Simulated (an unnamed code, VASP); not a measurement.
**InAsCl2 in VASP and in the unnamed code**

```
CELL_PARAMETERS angstrom
4.44554 0.00000 0.00000
-2.22277 3.84995 0.00000
0.00000 0.00000 34.84000
ATOMIC_POSITIONS crystal
In 0.33333 0.66667 0.47096
As 0.66667 0.33333 0.44872
Cl 0.33333 0.66667 0.53823
Cl 0.66667 0.33333 0.38566
```

The cell was built by a generator and needn't be a form met in nature.

Alike in both runs: functional PBE; dispersion D3(BJ); k mesh 6 × 6 × 1; occupations gaussian, width 0.1 eV; no spin polarisation.

The unnamed code relaxed the structure, and its values are those at the end. VASP's run is a single point on that final structure, the one shown.

|  | VASP | unnamed code |
| --- | --- | --- |
| version | VASP 6.6.1 | unnamed code |
| potentials or method | VASP PAW PBE potentials, release 64 (In_d, As, Cl) | scalar-relativistic, plane waves, PAW |
| plane-wave cutoff (eV) | 520 | 420 |
| valence electrons in the cell | 32 | 42 |

|  | VASP | unnamed code | unnamed code less VASP |
| --- | --- | --- | --- |
| gap on the k mesh at the Fermi level (eV) | 0.61 | 0.60 | -0.002 |
| least direct gap on the mesh (eV) | 0.61 | 0.60 | -0.002 |
| rms of the force components (eV/Å) | 0.010 | 0.001 | -0.0091 |

The two sets of potentials don't hold the same shells in valence. The unnamed code warned: «slab_cell_height_set».

Caveats: spin-orbit coupling is left out, which moves the levels of the heavy elements. As with any semilocal functional, this PBE gap is likely too small.
